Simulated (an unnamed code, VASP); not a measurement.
# Cross-check of Mo2N between VASP and the unnamed code, part 2 of 2

Aim: how closely do two programs agree when they are given the same cell, functional and k mesh? The cell is taken from a series of runs on this material, whose earlier steps may have relaxed, scaled, displaced or heated it; both programs get it as it stands.

VASP 6.6.1 and the unnamed code.

So far: Set-up; VASP: zone-centre phonons, LDA.

**3. The unnamed code: zone-centre phonons, LDA**

Level of this step: the unnamed code beside VASP: Kohn-Sham DFT, plane waves, LDA (unnamed code).

The unnamed code runs on its default PAW (the set named soft_2) files.

The same cell, functional (in two slightly different forms), mesh and smearing now go to the unnamed code, which takes its cutoff from its data sets.

input.yaml

```yaml
crystal:
  lattice:
    - [2.757847435, 0.0, 0.0]
    - [-1.3789237175, 2.3883659385, 0.0]
    - [0.0, 0.0, 28.6]
  atoms:
    - { symbol: "N", position: [0.0, 0.0, 0.3496503497] }
    - { symbol: Mo, position: [0.3333333333, 0.6666666667, 0.3975955887] }
    - { symbol: Mo, position: [0.6666666667, 0.3333333333, 0.3017051106] }
  periodic: [true, true, false]
kpoints:
  mp_grid: { grid: [18, 18, 1] }
hamiltonian:
  xc: lda
scf:
  occupations: { method: methfessel_paxton, width: 0.15 }
output:
  eigenvalues: true
phonons:
  method: dfpt
```

On the command line:

```sh
$ dft run input.yaml --threads 8 --pin off --max-ram 14336MiB --backend cpu --events-out ev --progress --plain --runs-dir out
```

Numbers of over 12 decimals in the logs are rounded to 6 here.

Output:

```text
Warning: crystal.symmetry: narrowed to the stabiliser of the run's FFT grids — unitary ops 12 → 6. A phonons.method: dfpt run fills in the rows of the dynamical matrix that it does not solve by its symmetry operations, which is exact only for operations that map its FFT grids onto themselves: filled in by any other, the frequencies could depend on the order in which like atoms are typed, or, by more than the grids' own error, on where the crystal sits among the grids' points. Excluded: 6 operations. The run can therefore solve more perturbations, solve them on more k-points, or both, and cost more. [rest of the remark cut]
Engine: dft, aarch64-unknown-linux-gnu
Pseudopotentials: kind: paw
Pseudopotential: N, paw, valence charge 5, recommended cutoff 420 eV (normal), N.paw
Pseudopotential: Mo, paw, valence charge 14, recommended cutoff 420 eV (normal), Mo.paw
Functional definition: SPW92
  exchange = slater_x
  correlation = pw_c
Crystal: 3 atoms, lattice volume = 188.381 Å³
Basis set: ecut = 420 eV, 3677 PW (Γ), exchange–correlation on 40×40×384 points (8 copies of the dense FFT grid, shifted against one another)
Bands: 21, of which v1, the nominal top of the filled ones, is band 17 counted from 1 (16 counted from 0)
Symmetry: 12 space group operations
k-points: 91 of 324 (irreducible under 2 space group operations, time reversal used)
Non-local potential: N, projectors of the file, l = 0: 2, l = 1: 2, l = 2: 1
Non-local potential: Mo, projectors of the file, l = 0: 3, l = 1: 2, l = 2: 2, l = 3: 1
PAW form: soft (Blöchl's): semilocal exchange-correlation on the pseudo side does not see the compensation charge
PAW frozen core: N, regenerated for the run's functional, and the local potential with it (the file was generated under x = pbe(κ = 0.804, μ = 0.219515), c = pbe(β = 0.066725))
PAW frozen core: Mo, regenerated for the run's functional, and the local potential with it (the file was generated under x = pbe(κ = 0.804, μ = 0.219515), c = pbe(β = 0.066725))
PAW one-centre angular grid: N, 110 points (default); XC on 64 Gauss nodes
PAW one-centre angular grid: Mo, 590 points (default); XC on 64 Gauss nodes
Initial density: superposition of atomic densities (neutral atoms: chi_scale 0, normalization atom), corrected by the library's trained network
Initial wavefunctions: pseudopotential atomic-orbital guess
Functional: x = slater, c = lda
SCF iter   1: F=—  HF=-10057.593510 eV  |F-HF|=—  |Δ(HF+E_count)|=         —  Δρ=8.54e-3  dr2=1.56e-1  ethr=1.77e-3  ⟨swp⟩=12.4  Hψ=15509  notcnv=0
preconditioner: auto → LDOS  [metal: Δε(μ)=0.063 eV  Ē_g=6.817 eV  σ=0.150 eV  W_gap=0.35  n_scr=18 (ndim 8)  ℏωp=11.2 eV  f_vac=0.745  D(μ)=2.60/eV (n_scr^D=14)  β→1.0]
SCF iter   2: F=—  HF=-10057.570561 eV  |F-HF|=—  |Δ(HF+E_count)|=   2.29e-2  S|Δr|=    0.00e0  Δρ=4.16e-3  dr2=2.16e-2  ethr=4.73e-4  ⟨swp⟩=3.4  Hψ=5022  notcnv=0  defer=4
SCF iter   3: F=—  HF=-10057.564440 eV  |F-HF|=—  |Δ(HF+E_count)|=   6.12e-3  S|Δr|=    0.00e0  Δρ=6.83e-4  dr2=1.15e-3  ethr=6.56e-5  ⟨swp⟩=3.7  Hψ=4241  notcnv=0  defer=4
SCF iter   4: F=—  HF=-10057.564255 eV  |F-HF|=—  |Δ(HF+E_count)|=   1.85e-4  S|Δr|=    0.00e0  Δρ=2.14e-4  dr2=3.32e-4  ethr=3.48e-6  ⟨swp⟩=3.3  Hψ=4284  notcnv=0  defer=4
SCF iter   5: F=—  HF=-10057.564210 eV  |F-HF|=—  |Δ(HF+E_count)|=   4.54e-5  S|Δr|=    0.00e0  Δρ=5.78e-5  dr2=1.32e-5  ethr=1.01e-6  ⟨swp⟩=3.9  Hψ=3979  notcnv=0  defer=4
SCF iter   6: F=—  HF=-10057.564207 eV  |F-HF|=—  |Δ(HF+E_count)|=   3.11e-6  S|Δr|=    0.00e0  Δρ=1.76e-5  dr2=1.15e-6  ethr=3.99e-8  ⟨swp⟩=3.9  Hψ=4489  notcnv=0  defer=4
SCF iter   7: F=—  HF=-10057.564359 eV  |F-HF|=—  |Δ(HF+E_count)|=   1.52e-4  S|Δr|=    0.00e0  Δρ=5.41e-6  dr2=5.23e-8  ethr=3.47e-9  ⟨swp⟩=3.7  Hψ=4306  notcnv=0  defer=4
SCF iter   8: F=—  HF=-10057.564359 eV  |F-HF|=—  |Δ(HF+E_count)|=   4.42e-8  S|Δr|=    0.00e0  Δρ=9.39e-7  dr2=1.29e-9  ethr=1.59e-10  ⟨swp⟩=3.8  Hψ=4508  notcnv=0  defer=4
SCF iter   9: F=—  HF=-10057.564359 eV  |F-HF|=—  |Δ(HF+E_count)|=   1.36e-8  S|Δr|=    0.00e0  Δρ=2.02e-7  dr2=7.23e-11  ethr=3.92e-12  ⟨swp⟩=4.1  Hψ=4770  notcnv=0  defer=4
SCF iter  10: F=-10057.564359 eV  HF=-10057.564359 eV  |F-HF|=2.73e-11  |Δ(HF+E_count)|=  3.33e-10  S|Δr|=    0.00e0  Δρ=5.79e-8  dr2=4.47e-12  ethr=1.00e-12  ⟨swp⟩=16.4  Hψ=16995  notcnv=0
SCF 1 converged in 10 iterations: F = -10057.564359 eV  dr2 = 4.47e-12
  greatest PAW one-centre occupation: 0.999 electrons in one spin orbital (limit 2), on the Mo atom at site 2 (counted from 0), in its partial waves of l = 0
DFPT response loops at Γ: preconditioner auto → none (partly filled bands, converged f_vac=0.742); β = 0.50; Broyden in place of MSR1
SCF converged after 10 iterations
Stability not checked: this state was not tested for a lower state beside it, because cold or Methfessel-Paxton smearing, or corrected tetrahedra, fill the levels in a way that the test cannot read (fill_not_monotonic; see scf.lower_state_search)
Free energy (F): -10057.564359 eV
Harris-Foulkes:  -10057.564359 eV  (|F-HF|=2.73e-11)
Internal energy: -10057.563677 eV  (E = F + TS)
E sigma→0 (E₀):  -10057.564189 eV
Entropy (-TS):   -0.000683 eV (-0.228 meV/atom)
Fermi energy:    -5.366019 eV
--- Per-component energies (eV) ---
  E_band       = -938.854352
  E_kinetic    = 1016.621290
  E_local      = -85568.259787  (includes V_loc(G=0)·N_el)
  E_nonlocal   = 343.849753
  E_hartree    = 42058.078935
  E_xc         = -423.255276
  E_vxc        = -531.957304  (∫ρ·V_xc dr)
  E_paw        = -6297.282828  (= ΣΔE_a)
  E_vpaw       = -315.266589  (= ΣTr[D̂ρ^β])
  E_aug_tail   = 0.000189  (compensation charges beyond the density's cutoff)
  E_ewald      = 38811.658371
  E_core_change = 1.025676  (= ΣΔE_core)
  E_smearing   = -0.000683  (= −TS)
  E_closure    = 0.000000  (closes the sum)
  Σ components = -10057.564359   (vs F -10057.564359, Δ=0.00e0)
--- Band table (eV; the first three rows and the last of 91) ---
  k-point 0: bands = [... 13 lower, -6.6899, -6.6899, -6.4672, -6.3908, -5.7839, -4.9249, -4.9249, -4.4290]
  k-point 1: bands = [... 13 lower, -6.9818, -6.5822, -6.4103, -6.3947, -5.8468, -5.0400, -5.0208, -4.3021]
  k-point 2: bands = [... 13 lower, -7.4760, -6.6668, -6.3309, -6.2640, -5.7642, -5.1149, -5.1144, -4.1089]
  k-point 90: bands = [... 13 lower, -7.3480, -6.9510, -6.5795, -5.3088, -4.0877, -3.6892, -2.4845, -2.2970]
--- Phonons (Γ-DFPT): 6 representative perturbations + reference, on 91 of 324 k-points (Σ response iterations 34) ---
  ASR residual: 3.114e-5 → 0.000e0 eV/Å²; symmetrization residual: 9.110e-6 eV/Å²
  The last average, over the group as it would stand without the narrowing to the FFT grids, took up to 5.276e-7 eV/Å² of the zone centre's force constants
  ASR residual per site (eV/Å²): 3.11e-5 5.85e-6 6.91e-6
  Γ frequencies (cm⁻¹): 0.00 0.00 0.00 133.64 133.64 191.05 289.79 289.79 638.78
  non-analytic LO–TO correction: not included (Born effective charges unavailable; polar crystals: no LO–TO splitting at Γ)
```

Run time: 41 s. Hardware: 8 threads of Arm Neoverse V2, shared host.

**4. Differences**

Known differences besides the potentials themselves: the unnamed code cuts the interaction across the vacuum, VASP repeats the sheet without a dipole correction; the cutoff is 420 eV in the unnamed code and 600 eV in VASP; VASP's log shows a relativistic correction to its local exchange, the unnamed code's none. Total energies have different zeros and are not compared.

Both answers:

```
                  quantity  unnamed  VASP  difference
optical mode 1 to 2 (cm⁻¹)   133.6  133.6     +0.07 %
     optical mode 3 (cm⁻¹)   191.1  192.8     -0.92 %
optical mode 4 to 5 (cm⁻¹)   289.8  290.8     -0.33 %
     optical mode 6 (cm⁻¹)   638.8  641.8     -0.47 %
```

Modes are paired by rising frequency, not by their patterns, so a pair may set unlike modes beside each other; they are those without the splitting of longitudinal modes. Where the cell holds vacuum, a pressure given here is an average over it and none of the material.

**5. Outcome**

| Item | Value |
| --- | --- |
| r.m.s. difference of the optical zone-centre modes, each program's sorted by frequency (zone-centre phonons, LDA) | 1.5 cm⁻¹ |
| difference in optical mode 3 (zone-centre phonons, LDA) | -0.9 % |

**Reading.** The r.m.s. difference of the optical zone-centre modes, each program's sorted by frequency is 1.5 cm⁻¹ (zone-centre phonons, LDA). Among the rows given in per cent, the largest difference of the zone-centre phonons, LDA pair is in optical mode 3, -0.9 %. Such differences can come from data sets, numerical settings and the points named under the comparisons, not from the functional's error against experiment.

[Lines on the potential files, build, host, timing and source positions are cut from VASP's logs without a mark.]

[Logs are printed without paths, hosts, clocks, repeated set-up lines and the standing remarks that a program may print on its own settings, such as how far it seeks lower states.]

[Hosts, paths, dates, database ids (printed as entryN), source tags and the programs' standing remarks are cut or masked in the printed files.]

[VASP runs that did not converge can be left out without a line of their own.]
